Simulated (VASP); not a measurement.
# LiGe4N3 (P-43m) in VASP: notebook

Runs on LiGe4N3. Level: PBE. Tasks: relaxation of cell and atoms.

Everything below comes from runs of VASP 6.6.1. Logs are shortened: lines on timing, memory, paths and dates and some standing lists are left out, and cuts for length are marked.

### Step 1. The crystal as given

It takes space group P-43m (No. 215, cubic). Conventional cell: a = 4.840 Å, b = 4.840 Å, c = 4.840 Å, α = 90.00°, β = 90.00°, γ = 90.00°. Around Li (site symmetry -43m) lie 6 N at 2.42 Å and 4 Ge at 2.51 Å. Ge (site symmetry 3m) is surrounded by 3 N at 2.27 Å and 1 Li at 2.51 Å. N (site symmetry -42m) has 4 Ge at 2.27 Å and 2 Li at 2.42 Å as nearest neighbours.

The cell was built by a generator and needn't be a form met in nature.

### Step 2. Relaxation of cell and atoms, PBE

File INCAR:

```
SYSTEM = LiGe4N3
  ALGO = Fast
  EDIFF = 1E-4
  EDIFFG = -0.08
  ENCUT = 520
  GGA = PE
  IBRION = 2
  ISIF = 3
  ISMEAR = 0
  LASPH = .TRUE.
  LCHARG = .FALSE.
  LREAL = .FALSE.
  LWAVE = .FALSE.
  NELM = 60
  NSW = 24
  PREC = Normal
  SIGMA = 0.15
```

File KPOINTS:

```
k-points
0
G
  3 3 3
  0 0 0
```

File POSCAR:

```
LiGe4N3
1.0
    4.8400000000      0.0000000000      0.0000000000
    0.0000000000      4.8400000000      0.0000000000
    0.0000000000      0.0000000000      4.8400000000
Li Ge N
1 4 3
Direct
    0.5000000000      0.5000000000      0.5000000000
    0.8000000000      0.8000000000      0.2000000000
    0.2000000000      0.2000000000      0.2000000000
    0.8000000000      0.2000000000      0.8000000000
    0.2000000000      0.8000000000      0.8000000000
    0.5000000000      0.0000000000      0.5000000000
    0.0000000000      0.5000000000      0.5000000000
    0.5000000000      0.5000000000      0.0000000000
```

Potentials or basis: VASP PAW PBE potentials, release 64 (Li_sv, Ge_d, N).

On the command line:

```
cat potpaw_PBE.64/Li_sv/POTCAR potpaw_PBE.64/Ge_d/POTCAR potpaw_PBE.64/N/POTCAR > POTCAR
mpirun -np 1 vasp_std > vasp.out
```

OUTCAR:

```text
SYSTEM = LiGe4N3
   EDIFF = 1E-4
   EDIFFG = -0.08
   ENCUT = 520
   GGA = PE
   IBRION = 2
   ISIF = 3
   ISMEAR = 0
   LASPH = .TRUE.
   LREAL = .FALSE.
   NELM = 60
   NSW = 24
   PREC = Normal

 ion  position               nearest neighbor table
   1  0.500  0.500  0.500-   2 2.51   3 2.51   4 2.51   5 2.51
   2  0.800  0.800  0.200-   6 2.27   7 2.27   8 2.27   1 2.51   3 2.74   4 2.74   5 2.74
   3  0.200  0.200  0.200-   6 2.27   7 2.27   8 2.27   1 2.51   2 2.74   4 2.74   5 2.74
   4  0.800  0.200  0.800-   6 2.27   7 2.27   8 2.27   1 2.51   2 2.74   3 2.74   5 2.74
   5  0.200  0.800  0.800-   6 2.27   7 2.27   8 2.27   1 2.51   2 2.74   3 2.74   4 2.74
   6  0.500  0.000  0.500-   2 2.27   3 2.27   4 2.27   5 2.27
   7  0.000  0.500  0.500-   2 2.27   3 2.27   4 2.27   5 2.27
   8  0.500  0.500  0.000-   2 2.27   3 2.27   4 2.27   5 2.27

  LATTYP: Found a simple cubic cell.
 ALAT       =     4.8400000000

  Lattice vectors:

 A1 = (   4.8400000000,   0.0000000000,   0.0000000000)
 A2 = (   0.0000000000,   4.8400000000,   0.0000000000)
 A3 = (   0.0000000000,   0.0000000000,   4.8400000000)

Analysis of symmetry for initial positions (statically):
=====================================================================
 Subroutine PRICEL returns:
 Original cell was already a primitive cell.

 Routine SETGRP: Setting up the symmetry group for a
 simple cubic supercell.

 Subroutine GETGRP returns: Found 24 space group operations
 (whereof 24 operations were pure point group operations)
 out of a pool of 48 trial point group operations.

The static configuration has the point symmetry T_d .

Analysis of symmetry for dynamics (positions and initial velocities):
=====================================================================
 Subroutine PRICEL returns:
 Original cell was already a primitive cell.

 Routine SETGRP: Setting up the symmetry group for a
 simple cubic supercell.

 Subroutine GETGRP returns: Found 24 space group operations
 (whereof 24 operations were pure point group operations)
 out of a pool of 48 trial point group operations.

The dynamic configuration has the point symmetry T_d .

 Subroutine INISYM returns: Found 24 space group operations
 (whereof 24 operations are pure point group operations),
 and found     1 'primitive' translations

----------------------------------------------------------------------------------------

                                     Primitive cell

  volume of cell :     113.3799

  direct lattice vectors                    reciprocal lattice vectors
     4.840000000  0.000000000  0.000000000     0.206611570  0.000000000  0.000000000
     0.000000000  4.840000000  0.000000000     0.000000000  0.206611570  0.000000000
     0.000000000  0.000000000  4.840000000     0.000000000  0.000000000  0.206611570

  length of vectors
     4.840000000  4.840000000  4.840000000     0.206611570  0.206611570  0.206611570

  position of ions in fractional coordinates (direct lattice)
     0.500000000  0.500000000  0.500000000
     0.800000000  0.800000000  0.200000000
     0.200000000  0.200000000  0.200000000
     0.800000000  0.200000000  0.800000000
     0.200000000  0.800000000  0.800000000
     0.500000000  0.000000000  0.500000000
     0.000000000  0.500000000  0.500000000
     0.500000000  0.500000000  0.000000000

  ion indices of the primitive-cell ions
   primitive index   ion index
                 1           1
                 2           2
                 3           3
                 4           4
                 5           5
                 6           6
                 7           7
                 8           8

----------------------------------------------------------------------------------------

 KPOINTS: k-points

Automatic generation of k-mesh.
 Grid dimensions read from file:
 generate k-points for:    3    3    3

 Generating k-lattice:

  Cartesian coordinates                     Fractional coordinates (reciprocal lattice)
     0.068870523  0.000000000  0.000000000     0.333333333  0.000000000  0.000000000
     0.000000000  0.068870523  0.000000000     0.000000000  0.333333333  0.000000000
     0.000000000  0.000000000  0.068870523     0.000000000  0.000000000  0.333333333

  Length of vectors
     0.068870523  0.068870523  0.068870523

  Shift w.r.t. Gamma in fractional coordinates (k-lattice)
     0.000000000  0.000000000  0.000000000

 Subroutine IBZKPT returns following result:
 ===========================================

 Found      4 irreducible k-points:

 Following reciprocal coordinates:
            Coordinates               Weight
  0.000000  0.000000  0.000000      1.000000
  0.333333  0.000000  0.000000      6.000000
  0.333333  0.333333  0.000000     12.000000
  0.333333  0.333333  0.333333      8.000000
   k-points           NKPTS =      4   k-points in BZ     NKDIM =      4   number of bands    NBANDS=     44
   number of dos      NEDOS =    301   number of ions     NIONS =      8
   total plane-waves  NPLWV =  21952
   dimension x,y,z NGX =    28 NGY =   28 NGZ =   28
   dimension x,y,z NGXF=    56 NGYF=   56 NGZF=   56
   ions per type =               1   4   3
   NGX,Y,Z   is equivalent  to a cutoff of   9.62,  9.62,  9.62 a.u.
   NGXF,Y,Z  is equivalent  to a cutoff of  19.24, 19.24, 19.24 a.u.
 SYSTEM =  LiGe4N3
   PREC   = normal    normal or accurate (medium, high low for compatibility)
   ISTART =      0    job   : 0-new  1-cont  2-samecut
   ICHARG =      2    charge: 1-file 2-atom 10-const
   ISPIN  =      1    spin polarized calculation?
   LNONCOLLINEAR =      F non collinear calculations
   LSORBIT =      F    spin-orbit coupling
   LASPH  =      T    aspherical Exc in radial PAW
   ENCUT  =  520.0 eV  38.22 Ry    6.18 a.u.   9.00  9.00  9.00*2*pi/ulx,y,z
   NELM   =     60;   NELMIN=  2; NELMDL= -5     # of ELM steps
   EDIFF  = 0.1E-03   stopping-criterion for ELM
   LREAL  =      F    real-space projection
   EDIFFG = -.8E-01   stopping-criterion for IOM
   NSW    =     24    number of steps for IOM
   IBRION =      2    ionic relax: 0-MD 1-quasi-New 2-CG
   NFREE  =      1    steps in history (QN), initial steepest desc. (CG)
   ISIF   =      3    stress and relaxation
   ISYM   =      2    0-nonsym 1-usesym 2-fastsym
   POTIM  = 0.5000    time-step for ionic-motion
   TEBEG  =    0.0;   TEEND  =   0.0 temperature during run
   PSTRESS=    0.0 pullay stress
   NELECT =      74.0000    total number of electrons
   NUPDOWN=      -1.0000    fix difference up-down
   EMIN   =  10.00;   EMAX   =-10.00  energy-range for DOS
   EFERMI =   0.00;   METHOD = LEGACY
   ISMEAR =     0;   SIGMA  =   0.15  broadening in eV -4-tet -1-fermi 0-gaus
   EFERMI_NEDOS =   21; number of points for ismear=-14 and -15
   IALGO  =     68    algorithm
   IMIX   =      4    mixing-type and parameters
     AMIX     =   0.40;   BMIX     =  1.00
     AMIX_MAG =   1.60;   BMIX_MAG =  1.00
  volume/ion in A,a.u.               =      14.17        95.64
  Fermi-wavevector in a.u.,A,eV,Ry     =   1.420060  2.683524 27.437108  2.016571
  Thomas-Fermi vector in A             =   2.541015
   LORBIT       =      0    0 simple, 1 ext, 2 COOP (PROOUT), +10 PAW based schemes
   GGA     = PE    functional components
   LHFCALC =     F    Hartree Fock is set to
   AEXX    =    0.0000 exact exchange contribution
   IVDW    =     0    specifies the selected vdW correction
   LEPSILON=     F    determine dielectric tensor
   LRPA    =     F    only Hartree local field effects (RPA)
 conjugate gradient relaxation of ions
 non-spin polarized calculation
 RMM-DIIS sequential band-by-band and
 Gauss-broadening in eV      SIGMA  =   0.15
  energy-cutoff  :      520.00
  volume of cell :      113.38
 maximum number of plane-waves:      3058
   NGX = 17   NGY = 17   NGZ = 17

--------------------------------------- Ionic step        1  -------------------------------------------

 number of electron      74.0000132 magnetization

 Free energy of the ion-electron system (eV)
  ---------------------------------------------------
  ext. energy  EPLUGINS =         0.00000000
  ---------------------------------------------------
  free energy    TOTEN  =       -41.73768831 eV

  energy without entropy =      -41.72861582  energy(sigma->0) =      -41.73315207

------------------------ aborting loop because EDIFF is reached ----------------------------------------

  FORCE on cell =-STRESS in cart. coord.  units (eV):
  Direction    XX          YY          ZZ          XY          YZ          ZX
  --------------------------------------------------------------------------------------
  -------------------------------------------------------------------------------------
  Total       -7.4691661     -7.4691661     -7.4691661     -0.0000000      0.0000000     -0.0000000
  in kB     -105.5471752   -105.5471752   -105.5471752     -0.0000000      0.0000000     -0.0000000
  external PRESSURE =    -105.5471752 kB  Pullay stress =       0.0000000 kB
[... 195 lines left out ...]
  energy  without entropy=      -42.3928832241  energy(sigma->0) =      -42.39720679

--------------------------------------- Ionic step        6  -------------------------------------------

 number of electron      74.0000120 magnetization

 Free energy of the ion-electron system (eV)
  ---------------------------------------------------
  ext. energy  EPLUGINS =         0.00000000
  ---------------------------------------------------
  free energy    TOTEN  =       -42.40238558 eV

  energy without entropy =      -42.39373977  energy(sigma->0) =      -42.39806268

 E-fermi :   6.8979     XC(G=0): -11.3592

 val. band max:        6.5124907684   @ k =   0.3333   0.3333   0.3333
 cond. band min:       6.9433524469   @ k =   0.0000   0.0000   0.0000
 fundamental gap:      0.4308616785
 Fermi energy:         6.8978849585

 k-point     1 :       0.0000    0.0000    0.0000
  band No.  band energies     occupation
      1     -40.1301      2.00000
      2     -18.1548      2.00000
      3     -18.1548      2.00000
      4     -18.1497      2.00000
      5     -18.1084      2.00000
      6     -18.1084      2.00000
[... 36 lines left out ...]
     43       8.9996      0.00000
     44      12.8191      0.00000

 k-point     2 :       0.3333    0.0000    0.0000
  band No.  band energies     occupation
      1     -40.1302      2.00000
      2     -18.1463      2.00000
      3     -18.1431      2.00000
      4     -18.1261      2.00000
      5     -18.1137      2.00000
      6     -18.1033      2.00000
[... 36 lines left out ...]
     43      10.8335      0.00000
     44      11.7126      0.00000

 k-point     3 :       0.3333    0.3333    0.0000
  band No.  band energies     occupation
      1     -40.1302      2.00000
      2     -18.1414      2.00000
      3     -18.1255      2.00000
      4     -18.1202      2.00000
      5     -18.1127      2.00000
      6     -18.1057      2.00000
[... 36 lines left out ...]
     43      10.8530      0.00000
     44      12.6065      0.00000

 k-point     4 :       0.3333    0.3333    0.3333
  band No.  band energies     occupation
      1     -40.1302      2.00000
      2     -18.1377      2.00000
      3     -18.1198      2.00000
      4     -18.1198      2.00000
      5     -18.1159      2.00000
      6     -18.1056      2.00000
[... 71 lines left out ...]
  FREE ENERGIE OF THE ION-ELECTRON SYSTEM (eV)
  ---------------------------------------------------
  free  energy   TOTEN  =       -42.4023855840 eV

  energy  without entropy=      -42.3937397687  energy(sigma->0) =      -42.39806268

 reached required accuracy - stopping structural energy minimisation
```

Run time: 64 s. Hardware: 1 thread of Intel Xeon Platinum 8488C (Sapphire Rapids), shared host; peak memory 0.16 GiB.

The run converged, but some of its settings lie outside the range that counts as converged, so its numbers aren't taken as properties of the crystal.

What came out:

```yaml
Free_energy: -42.4024 eV
Relaxed_volume: 12.72 Å³/atom
Relaxed_cell: a = 4.669 Å, b = 4.669 Å, c = 4.669 Å, α = 90.00°, β = 90.00°, γ = 90.00°
Space_group_after_relaxing_to_0.05_Å: P-43m (No. 215)
Energy_gained_by_relaxing: 83.1 meV/atom
Ionic_steps: 6
Largest_force_after_relaxing: 0.049 eV/Å
Band_gap_on_the_k_mesh: none (metal or under the smearing width)
```

Caveat: the k mesh is coarse (spacing up to 0.43 Å⁻¹), so the values aren't converged; the cutoff is under 1.25 times the usual one of these potentials, so pressure, stress and relaxed cells hold a basis-set (Pulay) error; the relaxation stopped at a loose force limit of 0.08 eV/Å, so its end isn't a converged minimum.

### Step 3. Relaxation of cell and atoms, PBE

This run uses another cell than the first one, of 15.31 Å³/atom, 1.080 times its volume.

INCAR is that of step 2.

KPOINTS is that of step 2.

File POSCAR:

```
LiGe4N3
1.0
    0.0000000000      3.9413615400      3.9413615400
    3.9413615400      0.0000000000      3.9413615400
    3.9413615400      3.9413615400      0.0000000000
Li Ge N
1 4 3
Direct
    0.2500000000      0.2500000000      0.2500000000
    0.8732839400      0.3801481800      0.8732839400
    0.8732839400      0.8732839400      0.8732839400
    0.3801481800      0.8732839400      0.8732839400
    0.8732839400      0.8732839400      0.3801481800
    0.0000000000      0.0000000000      0.0000000000
    0.5000000000      0.5000000000      0.5000000000
    0.7500000000      0.7500000000      0.7500000000
```

Potentials or basis: VASP PAW PBE potentials, release 64 (Li_sv, Ge_d, N).

On the command line:

```
cat potpaw_PBE.64/Li_sv/POTCAR potpaw_PBE.64/Ge_d/POTCAR potpaw_PBE.64/N/POTCAR > POTCAR
mpirun -np 1 vasp_std > vasp.out
```

OUTCAR:

```text
SYSTEM = LiGe4N3
   EDIFF = 1E-4
   EDIFFG = -0.08
   ENCUT = 520
   GGA = PE
   IBRION = 2
   ISIF = 3
   ISMEAR = 0
   LASPH = .TRUE.
   LREAL = .FALSE.
   NELM = 60
   NSW = 24
   PREC = Normal

 ion  position               nearest neighbor table
   1  0.250  0.250  0.250-
   2  0.873  0.380  0.873-   8 1.68   6 1.73   5 2.75   3 2.75   4 2.75   4 2.83   5 2.83   3 2.83

   3  0.873  0.873  0.873-   8 1.68   6 1.73   5 2.75   2 2.75   4 2.75   5 2.83   4 2.83   2 2.83

   4  0.380  0.873  0.873-   8 1.68   6 1.73   5 2.75   2 2.75   3 2.75   2 2.83   5 2.83   3 2.83

   5  0.873  0.873  0.380-   8 1.68   6 1.73   4 2.75   2 2.75   3 2.75   2 2.83   4 2.83   3 2.83

   6  0.000  0.000  0.000-   3 1.73   2 1.73   4 1.73   5 1.73
   7  0.500  0.500  0.500-
[... 506 lines left out ...]
  ---------------------------------------------------
  free energy    TOTEN  =       -30.26668301 eV

  energy without entropy =      -30.20013812  energy(sigma->0) =      -30.23341056

 E-fermi :   1.4267     XC(G=0):  -8.1835

 val. band max:        1.3537965689   @ k =  -0.3333   0.3333   0.0000
 cond. band min:       1.6423276239   @ k =   0.0000   0.0000   0.0000
 fundamental gap:      0.2885310550
 Fermi energy:         1.4267441591

 k-point     1 :       0.0000    0.0000    0.0000
  band No.  band energies     occupation
      1     -46.6656      2.00000
      2     -23.4289      2.00000
      3     -23.2759      2.00000
      4     -23.2759      2.00000
      5     -23.2759      2.00000
      6     -23.2620      2.00000
[... 177 lines left out ...]
     43      79.1103      0.00000
     44      87.1296      0.00000

------------------------ aborting loop because EDIFF is reached ----------------------------------------

  FORCE on cell =-STRESS in cart. coord.  units (eV):
  Direction    XX          YY          ZZ          XY          YZ          ZX
  --------------------------------------------------------------------------------------
  -------------------------------------------------------------------------------------
  Total       -0.5620360     -0.5620360     -0.5620360     -0.0000000     -0.0000000     -0.0000000
  in kB       -4.5834563     -4.5834563     -4.5834563     -0.0000000     -0.0000000     -0.0000000
  external PRESSURE =      -4.5834563 kB  Pullay stress =       0.0000000 kB
[... 23 lines left out ...]
  FREE ENERGIE OF THE ION-ELECTRON SYSTEM (eV)
  ---------------------------------------------------
  free  energy   TOTEN  =       -30.2666830106 eV

  energy  without entropy=      -30.2001381163  energy(sigma->0) =      -30.23341056

 reached required accuracy - stopping structural energy minimisation
```

Run time: 3.5 min. Hardware: 1 thread of Intel Xeon Platinum 8488C (Sapphire Rapids), shared host; peak memory 0.19 GiB.

These settings aren't checked as converged: the numbers below hold their error.

What came out:

```
Free energy                            : -30.2667 eV
Relaxed volume                         : 24.56 Å³/atom
Relaxed cell                           : a = 6.525 Å, b = 6.525 Å, c = 6.525 Å, α = 60.00°, β = 60.00°, γ = 60.00°
Space group after relaxing (to 0.05 Å) : F-43m (No. 216)
Energy gained by relaxing              : 719.3 meV/atom
Ionic steps                            : 4
Largest force after relaxing           : 0.071 eV/Å
Band gap on the k mesh                 : none (metal or under the smearing width)
```

Caveat: the k mesh is coarse (spacing up to 0.46 Å⁻¹), so the values aren't converged; the cutoff is under 1.25 times the usual one of these potentials, so pressure, stress and relaxed cells hold a basis-set (Pulay) error; the volume moved by over 15 % at a fixed basis, so the end points are rough; the relaxation stopped at a loose force limit of 0.08 eV/Å, so its end isn't a converged minimum.

### Step 4. Relaxation of cell and atoms, PBE

This run uses another cell than the first one, of 15.66 Å³/atom, 1.105 times its volume.

INCAR is that of step 3.

KPOINTS is that of step 3.

File POSCAR:

```
LiGe4N3
1.0
   -3.1518662200      3.1518662200      3.1518662200
    3.1518662200     -3.1518662200      3.1518662200
    3.1518662200      3.1518662200     -3.1518662200
Li Ge N
1 4 3
Direct
    0.0000000000      0.0000000000      0.0000000000
    0.5000000000      0.5000000000      0.5000000000
    0.0000000000      0.0000000000      0.5000000000
    0.0000000000      0.5000000000      0.0000000000
    0.5000000000      0.0000000000      0.0000000000
    0.0000000000      0.5000000000      0.5000000000
    0.5000000000      0.0000000000      0.5000000000
    0.5000000000      0.5000000000      0.0000000000
```

On the command line:

```
cat potpaw_PBE.64/Li_sv/POTCAR potpaw_PBE.64/Ge_d/POTCAR potpaw_PBE.64/N/POTCAR > POTCAR
mpirun -np 1 vasp_std > vasp.out
```

Wall time 50 s (1 thread of Intel Xeon Platinum 8488C (Sapphire Rapids), shared host); peak memory 0.18 GiB.

These settings aren't checked as converged: the numbers below hold their error.

What came out:

```yaml
Free_energy: -36.3600 eV
Relaxed_volume: 12.24 Å³/atom
Relaxed_cell: a = 5.029 Å, b = 5.029 Å, c = 5.029 Å, α = 109.47°, β = 109.47°, γ = 109.47°
Space_group_after_relaxing_to_0.05_Å: Im-3m (No. 229)
Energy_gained_by_relaxing: 190.6 meV/atom
Ionic_steps: 3
Band_gap_on_the_k_mesh: none (metal or under the smearing width)
```

Caveat: the k mesh is coarse (spacing up to 0.47 Å⁻¹), so the values aren't converged; the cutoff is under 1.25 times the usual one of these potentials, so pressure, stress and relaxed cells hold a basis-set (Pulay) error; the volume moved by over 15 % at a fixed basis, so the end points are rough; the relaxation stopped at a loose force limit of 0.08 eV/Å, so its end isn't a converged minimum.

(Continued in part 2 of 2.)
